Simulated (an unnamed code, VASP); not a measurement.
# AgIr2 (Ir-Ag-Ir stack, (100) layers) in two plane-wave programs, part 2 of 2

Wanted: the spread between two codes on one cell, functional and k mesh. The cell is taken from a series of runs on this material, whose earlier steps may have relaxed, scaled, displaced or heated it; both programs get it as it stands.

VASP 6.6.1 and the unnamed code.

So far: The starting structure; VASP: zone-centre phonons, PBE.

## (3) the unnamed code: zone-centre phonons, PBE

Level of this step: the unnamed code beside VASP: Kohn-Sham DFT, plane waves, PBE (unnamed code).

The unnamed code runs on its PAW soft_1 files.

The same cell, functional, mesh and smearing now go to the unnamed code, which takes its cutoff from its data sets.

Contents of input.yaml:

```yaml
crystal:
  lattice:
    - [2.571670887, 0.0, 0.0]
    - [0.0, 2.571670887, 0.0]
    - [0.0, 0.0, 33.1313893308]
  atoms:
    - { symbol: Ir, position: [0.0, 0.0, 0.1567467503] }
    - { symbol: Ag, position: [0.5, 0.5, 0.2277296592] }
    - { symbol: Ir, position: [0.0, 0.0, 0.2987125681] }
  periodic: [true, true, false]
kpoints:
  mp_grid: { grid: [6, 6, 1] }
hamiltonian:
  xc: pbe
  pseudopotentials: { kind: paw, paw: { folder: soft_1 } }
scf:
  occupations: { method: methfessel_paxton, width: 0.2 }
output:
  eigenvalues: true
phonons:
  method: dfpt
  qmesh: [2, 2, 1]
  temperatures: { t_max: 1000, t_step: 50 }
  qpath:
    path: [[0.0, 0.0, 0.0], [0.0, 0.5, 0.0], [0.5, 0.5, 0.0], [0.0, 0.0, 0.0]]
    npoints: 10
```

Launch:

```
$ dft run input.yaml --threads 8 --pin off --max-ram 20480MiB --backend cpu --events-out ev --progress --plain --runs-dir out
```

Numbers of over 12 decimals in the logs are rounded to 6 here.

The log of the run:

```text
Warning: crystal.symmetry: narrowed to the stabiliser of the run's FFT grids — unitary ops 16 → 8. A phonons.method: dfpt run fills in the rows of the dynamical matrix that it does not solve by its symmetry operations, which is exact only for operations that map its FFT grids onto themselves: filled in by any other, the frequencies could depend on the order in which like atoms are typed, or, by more than the grids' own error, on where the crystal sits among the grids' points. Excluded: 8 operations. The run can therefore solve more perturbations, solve them on more k-points, or both, and cost more. [rest of the remark cut]
Engine: dft, aarch64-unknown-linux-gnu
Pseudopotentials: kind: paw
Pseudopotential: Ir, paw, valence charge 17, recommended cutoff 420 eV (normal), soft_1/Ir.paw
Pseudopotential: Ag, paw, valence charge 19, recommended cutoff 420 eV (normal), soft_1/Ag.paw
Functional definition: PBE
  parameter kappa = 0.804
  parameter beta = 0.066725
  exchange = pbe_x(kappa = kappa, mu = beta*pi^2/3)
  correlation = pbe_c(beta = beta)
Crystal: 3 atoms, lattice volume = 219.114 Å³
Basis set: ecut = 420 eV, 4331 PW (Γ), exchange–correlation on 36×36×450 points (8 copies of the dense FFT grid, shifted against one another)
Bands: 32, of which v1, the nominal top of the filled ones, is band 27 counted from 1 (26 counted from 0)
Symmetry: 16 space group operations
k-points: 10 of 36 (irreducible under 8 space group operations)
Non-local potential: Ir, projectors of the file, l = 0: 3, l = 1: 2, l = 2: 2, l = 3: 1
Non-local potential: Ag, projectors of the file, l = 0: 3, l = 1: 2, l = 2: 2, l = 3: 1
PAW form: soft (Blöchl's): semilocal exchange-correlation on the pseudo side does not see the compensation charge
PAW one-centre angular grid: Ir, 590 points (default); XC on 64 Gauss nodes
PAW one-centre angular grid: Ag, 590 points (default); XC on 64 Gauss nodes
Initial density: superposition of atomic densities (neutral atoms: chi_scale 0, normalization atom)
Initial wavefunctions: pseudopotential atomic-orbital guess
Functional: x = pbe(κ = 0.804, μ = 0.219515), c = pbe(β = 0.066725)
SCF iter   1: F=—  HF=-31461.756668 eV  |F-HF|=—  |Δ(HF+E_count)|=         —  Δρ=4.66e-2  dr2=1.05e1  ethr=3.10e-3  ⟨swp⟩=15.7  Hψ=2488  notcnv=0
preconditioner: auto → LDOS  [metal: Δε(μ)=0.060 eV  Ē_g=6.552 eV  σ=0.200 eV  W_gap=0.25  n_scr=22 (ndim 8)  ℏωp=13.5 eV  f_vac=0.731  D(μ)=3.50/eV (n_scr^D=16)  β→1.0]
SCF iter   2: F=—  HF=-31461.267486 eV  |F-HF|=—  |Δ(HF+E_count)|=   4.89e-1  S|Δr|=    0.00e0  Δρ=2.07e-2  dr2=5.40e0  ethr=3.10e-3  ⟨swp⟩=3.3  Hψ=815  notcnv=0  defer=3
SCF iter   3: F=—  HF=-31460.682900 eV  |F-HF|=—  |Δ(HF+E_count)|=   5.85e-1  S|Δr|=    0.00e0  Δρ=1.37e-2  dr2=6.74e-1  ethr=3.10e-3  ⟨swp⟩=4.8  Hψ=944  notcnv=0  defer=3
SCF iter   4: F=—  HF=-31460.556850 eV  |F-HF|=—  |Δ(HF+E_count)|=   1.26e-1  S|Δr|=    0.00e0  Δρ=5.70e-3  dr2=1.27e-1  ethr=1.27e-3  ⟨swp⟩=2.9  Hψ=638  notcnv=0  defer=3
SCF iter   5: F=—  HF=-31460.538609 eV  |F-HF|=—  |Δ(HF+E_count)|=   1.82e-2  S|Δr|=    0.00e0  Δρ=1.93e-3  dr2=1.64e-2  ethr=2.39e-4  ⟨swp⟩=3.1  Hψ=653  notcnv=0  defer=3
SCF iter   6: F=—  HF=-31460.536195 eV  |F-HF|=—  |Δ(HF+E_count)|=   2.41e-3  S|Δr|=    0.00e0  Δρ=2.59e-4  dr2=3.01e-4  ethr=3.09e-5  ⟨swp⟩=3.3  Hψ=679  notcnv=0  defer=3
SCF iter   7: F=—  HF=-31460.536258 eV  |F-HF|=—  |Δ(HF+E_count)|=   6.35e-5  S|Δr|=    0.00e0  Δρ=7.30e-5  dr2=3.82e-6  ethr=5.67e-7  ⟨swp⟩=4.2  Hψ=800  notcnv=0  defer=3
SCF iter   8: F=—  HF=-31460.536270 eV  |F-HF|=—  |Δ(HF+E_count)|=   1.20e-5  S|Δr|=    0.00e0  Δρ=3.97e-5  dr2=2.85e-6  ethr=7.20e-9  ⟨swp⟩=4.0  Hψ=856  notcnv=0  defer=3
SCF iter   9: F=—  HF=-31460.536270 eV  |F-HF|=—  |Δ(HF+E_count)|=   7.03e-7  S|Δr|=    0.00e0  Δρ=8.58e-6  dr2=1.51e-7  ethr=5.38e-9  ⟨swp⟩=3.2  Hψ=681  notcnv=0  defer=3
SCF iter  10: F=—  HF=-31460.536270 eV  |F-HF|=—  |Δ(HF+E_count)|=   1.71e-7  S|Δr|=    0.00e0  Δρ=2.09e-6  dr2=9.65e-9  ethr=2.85e-10  ⟨swp⟩=3.7  Hψ=756  notcnv=0  defer=3
SCF iter  11: F=—  HF=-31460.536270 eV  |F-HF|=—  |Δ(HF+E_count)|=   3.84e-8  S|Δr|=    0.00e0  Δρ=3.36e-7  dr2=3.42e-10  ethr=1.82e-11  ⟨swp⟩=4.2  Hψ=850  notcnv=0  defer=3
SCF iter  12: F=—  HF=-31460.536270 eV  |F-HF|=—  |Δ(HF+E_count)|=   4.19e-9  S|Δr|=    0.00e0  Δρ=7.09e-8  dr2=2.38e-11  ethr=1.00e-12  ⟨swp⟩=3.8  Hψ=661  notcnv=0  defer=3
SCF iter  13: F=-31460.536270 eV  HF=-31460.536270 eV  |F-HF|=2.69e-10  |Δ(HF+E_count)|=  2.58e-10  S|Δr|=    0.00e0  Δρ=1.84e-8  dr2=5.59e-13  ethr=1.00e-12  ⟨swp⟩=18.3  Hψ=2502  notcnv=0
SCF 1 converged in 13 iterations: F = -31460.536270 eV  dr2 = 5.59e-13
  greatest PAW one-centre occupation: 1.001 electrons in one spin orbital (limit 2), on the Ag atom at site 1 (counted from 0), in its partial waves of l = 0
phonons: the bands overlap, so this run is a metal and interpolates without the dipole-dipole term. If the crystal is really an insulator or semiconductor, its LO-TO splitting is missing
NSCF: frozen V_eff on 10 k-points
WARN: eigensolver did not converge (k=0): 1 band(s) unlocked after 2 eigensolves, warm-restarted (20 sweeps on the last) at ethr=1.93e-12 eV (storage-precision floor; scheduled 1.00e-12 eV) (lowest unlocked band 31, counted from 0; max residual 7.27e-4 eV among the unlocked bands, 7.27e-4 eV over every band; other slots of this pass that fall short are told together in one closing line; warning suppressed until the next SCF loop or pass starts)
WARN: eigensolver did not converge in 6 slots of this pass, the one above among them; of largest residual over every band (k=9): 1 band(s) unlocked (lowest unlocked band 31, counted from 0; max residual 1.96e-3 eV among the unlocked bands, 1.96e-3 eV over every band); of lowest unlocked band (k=0): band 31
NSCF: frozen V_eff on 16 k-points
DFPT response loops at q = (0, 0, 0) (fractional): preconditioner auto → none (partly filled bands, converged f_vac=0.736); β = 0.50; Broyden in place of MSR1
NSCF: frozen V_eff on 32 k-points
DFPT response loops at q = (0, -0.5, 0) (fractional): mixed as the last ones told, above
NSCF: frozen V_eff on 32 k-points
DFPT response loops at q = (-0.5, -0.5, 0) (fractional): mixed as the last ones told, above
SCF converged after 13 iterations
Stability not checked: this state was not tested for a lower state beside it, because cold or Methfessel-Paxton smearing, or corrected tetrahedra, fill the levels in a way that the test cannot read (fill_not_monotonic; see scf.lower_state_search)
Free energy (F): -31460.536270 eV
Harris-Foulkes:  -31460.536270 eV  (|F-HF|=2.69e-10)
Internal energy: -31460.550815 eV  (E = F + TS)
E sigma→0 (E₀):  -31460.539906 eV
Entropy (-TS):   0.014545 eV (4.848 meV/atom)
Fermi energy:    -5.733952 eV
Step filling:    the computed levels leave a gap of 0.1099 eV = 0.5 smearing widths at the electron count; against every level under it full and every level over it empty, smearing changes F+E_penalty+E_count by +5.622 meV and its σ→0 estimate by +1.985 meV
--- Per-component energies (eV) ---
  E_band       = -1868.064703
  E_kinetic    = 1546.943510
  E_local      = -237525.185543  (includes V_loc(G=0)·N_el)
  E_nonlocal   = 414.297139
  E_hartree    = 117734.219155
  E_xc         = -616.110002
  E_vxc        = -709.899248  (∫ρ·V_xc dr)
  E_paw        = -22486.653111  (= ΣΔE_a)
  E_vpaw       = -1062.659882  (= ΣTr[D̂ρ^β])
  E_aug_tail   = 0.001114  (compensation charges beyond the density's cutoff)
  E_ewald      = 109471.936923
  E_smearing   = 0.014545  (= −TS)
  E_closure    = 0.000000  (closes the sum)
  Σ components = -31460.536270   (vs F -31460.536270, Δ=0.00e0)
--- Band table (eV; the first three rows and the last of 10) ---
  k-point 0: bands = [... 23 lower, -6.5168, -5.4721, -5.4721, -5.2627, -5.2627, -5.1765, -4.1327, -4.1271, ... 1 higher]
  k-point 1: bands = [... 23 lower, -7.3283, -7.1703, -5.3402, -5.2064, -4.9114, -4.8886, -4.8712, -2.9535, ... 1 higher]
  k-point 2: bands = [... 23 lower, -6.8326, -6.5684, -6.2208, -6.1439, -5.0798, -5.0786, -3.7394, -0.3783, ... 1 higher]
  k-point 9: bands = [... 23 lower, -6.0282, -5.6182, -2.0699, -2.0698, -0.6433, -0.6433, 1.7940, 1.7940, ... 1 higher]
--- Phonons (Γ-DFPT): 6 representative perturbations + reference (Σ response iterations 31) ---
  ASR residual: 8.028e-5 → 0.000e0 eV/Å²; symmetrization residual: 3.011e-5 eV/Å²
  The last average, over the group as it would stand without the narrowing to the FFT grids, took up to 1.820e-5 eV/Å² of the zone centre's force constants
  ASR residual per site (eV/Å²): 2.58e-5 8.03e-5 2.84e-5
  Γ frequencies (cm⁻¹): 0.00 0.00 0.00 29.27 29.27 69.20 69.20 72.48 150.92
--- Phonons (arbitrary-q DFPT): 3 irreducible q on the 2×2×1 mesh ---
  q = [0.0000, 0.0000, 0.0000] (star 1, of the zone-centre solve; hermiticity 8.54e-6, symmetrization 2.74e-12, taken by the last average 2.58e-6): -0.00 0.00 0.00 29.27 29.27 69.20 69.20 72.48 150.92
  q = [0.0000, -0.5000, 0.0000] (star 2, 9 solved perturbations on 16 of 36 k-point pairs; hermiticity 3.13e-6, symmetrization 3.67e-10, taken by the last average 6.32e-7): -185.35 -177.73 -143.14 -106.09 -26.77 90.32 93.22 111.34 272.00
  q = [-0.5000, -0.5000, 0.0000] (star 1, 6 solved perturbations in 78 linear systems a pass and spin channel, the states on 16 of 36 k-point pairs; hermiticity 2.15e-6, symmetrization 2.71e-10, taken by the last average 6.91e-7): -207.46 -207.46 -167.14 -167.14 77.48 168.72 172.03 257.64 257.64
  sum rule: each row above includes the acoustic sum rule's correction from the zone centre's row sums; it moved no ω² by more than (0.45 cm⁻¹)²
  mesh force constants: q→R imaginary residual 5.30e-18; ASR residual 8.028e-5 → 0.000e0 eV/Å²; symmetrization residual 1.421e-14 eV/Å²
  interpolated dispersion: 31 rows × 9 modes
  density of states and harmonic sums: on the 24×24×1 q-mesh, interpolated from the force constants of a 2×2×1 supercell (no non-analytic term)
  largest difference from the sums on the solved wave vectors: F 9.05e-3 eV, S 2.91e-5 and C_V 2.08e-5 eV/K
  zero-point energy: 0.041523 eV/cell   skipped modes (ω ≤ 0): 365, of them read as no rigid motion or as one in doubt: 362 (4.003e0 modes/cell left out, lowest -207.46 cm⁻¹)   left out of the sums: 4.45e-1 of the cell's modes: C_V's classical limit lies that fraction below 3 k_B per atom; for a crystal, a wire or a layer, F and S can be off by more, and a phonons.interpolated_qmesh denser along its periods is the remedy for the sampling
```

It took 48 s on 8 threads of Arm Neoverse V1, shared host; peak memory 1.1 GiB.

In the SCF lines HF is the Harris–Foulkes energy and dr2 the Hartree energy of the density residual, in eV; the loop may stop once dr2 is under the threshold and the program's other checks hold. Hψ counts applications of the Hamiltonian.

## (4) Side by side

Known differences besides the potentials themselves: the unnamed code cuts the interaction across the vacuum, VASP repeats the sheet without a dipole correction; VASP's run holds the zone centre alone; the data sets hold 53 valence electrons in the unnamed code (on its PAW soft_1 files) and 29 in VASP; the cutoff is 420 eV in the unnamed code and 500 eV in VASP. Total energies have different zeros and are not compared.

Both answers:

| quantity | unnamed code | VASP | difference |
| --- | --- | --- | --- |
| optical mode 1 to 2 (cm⁻¹) | 29.3 | 29.0 | +0.3 |
| optical mode 3 to 4 (cm⁻¹) | 69.2 | 69.3 | -0.19 % |
| optical mode 5 (cm⁻¹) | 72.5 | 72.7 | -0.36 % |
| optical mode 6 (cm⁻¹) | 150.9 | 151.3 | -0.25 % |

Modes are paired by rising frequency, not by their patterns, so a pair may set unlike modes beside each other; they are those without the splitting of longitudinal modes. Where the cell holds vacuum, a pressure given here is an average over it and none of the material.

## (5) What came out

| Item | Value |
| --- | --- |
| r.m.s. difference of the optical zone-centre modes, each program's sorted by frequency (zone-centre phonons, PBE) | 0.26 cm⁻¹ |

**Reading.** The r.m.s. difference of the optical zone-centre modes, each program's sorted by frequency is 0.26 cm⁻¹ (zone-centre phonons, PBE). The data sets hold unlike numbers of valence electrons (53 in the unnamed code and 29 in VASP), so part of the differences may come from the potentials. How closely two codes agree says nothing of how well the functional describes the real material.

[Lines on the potential files, build, host, timing and source positions are cut from VASP's logs without a mark.]

[Logs are printed without paths, hosts, clocks, repeated set-up lines and the standing remarks that a program may print on its own settings, such as how far it seeks lower states.]

[Hosts, paths, dates, database ids (printed as entryN), source tags and the programs' standing remarks are cut or masked in the printed files.]

[VASP runs that did not converge can be left out without a line of their own.]
